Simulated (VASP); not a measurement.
Data:

```
AlFe
1.0
    2.86726     0.00000     0.00000
    0.00000     2.86726     0.00000
    0.00000     0.00000     2.86726
Al Fe
1 1
Cartesian
  1.43363   1.43363   1.43363
 -0.20000   0.00000   0.00000
```

Computed with PBE GGA, VASP's PBE PAW potentials (set 64) (plane waves; VASP). Numerical set-up: 480 eV cut-off, 12×12×12 Γ-centred mesh, first-order Methfessel-Paxton smearing of 0.10 eV, potentials Al Fe.

Estimate the energy per atom (σ→0), pressure, largest force, band gap (on the k-mesh) with the smallest direct gap where there is one.

* **band gap (on the k-mesh)**: none (metal, semimetal or under 0.01 eV)
* **energy per atom (σ→0)**: -6.228 eV/atom
* **pressure**: 3.18 GPa
* **largest force**: 1.619 eV/Å

Total energies compare only between runs with the same potentials, cut-off and functional.

The compound is FeAl in the CsCl type structure. This cell was strained or had an atom moved on purpose. The run is not spin-polarised, so no magnetic state was tried. The electron count is odd and the run is not spin-polarised, which forces a metal.
